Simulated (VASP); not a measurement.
VASP runs on CdO (rock salt) share one base input (PBE GGA, plane waves, VASP's PBE PAW potentials (set 64)) and change the settings named in each case.

POSCAR:
```
CdO
1
    0.0000000000     2.3970000000     2.3970000000
    2.3970000000     0.0000000000     2.3970000000
    2.3970000000     2.3970000000     0.0000000000
Cd O
1 1
Direct
  0.0000000000   0.0000000000   0.0000000000
  0.5000000000   0.5000000000   0.5000000000
```

### KPOINTS
```
K-points
0
gamma
 9 9 9
```

INCAR:
```
SYSTEM = CdO
PREC = Accurate; ENCUT = 520; LREAL = .FALSE.
LASPH = .TRUE.
EDIFF = 1E-6; NELM = 100; ALGO = Normal
LMAXMIX = 4
ISMEAR = 0; SIGMA = 0.05
GGA = PE
ISIF = 2
LWAVE = .FALSE.; LCHARG = .FALSE.
```

POTCAR, in this order: Cd O (PBE.64 set). Program: vasp_std.

```tsv
change	pressure (GPa)	electronic steps
base run	-0.88	13
EDIFF = 1E-2	1.22	9
EDIFF = 1E-3	-1.03	10
EDIFF = 1E-4	-1.02	10
EDIFF = 1E-5	-0.92	12
EDIFF = 1E-8	-0.87	16
```

 
At EDIFF = 1E-2 the run stops before the pressure has converged, and even its sign is wrong. At 1E-6 and 1E-8 the pressure is nearly the same (-0.88 and -0.87 GPa).

Left out are runs that ran out of time, are held back, or changed the cell or the kind of run, fixed moments of cells without a moment, rows past the twelfth, gaps on odd meshes, pressures of charged cells and columns that move by less than the noise.

The compound is CdO in the rock salt structure. The cell was not relaxed at this level.
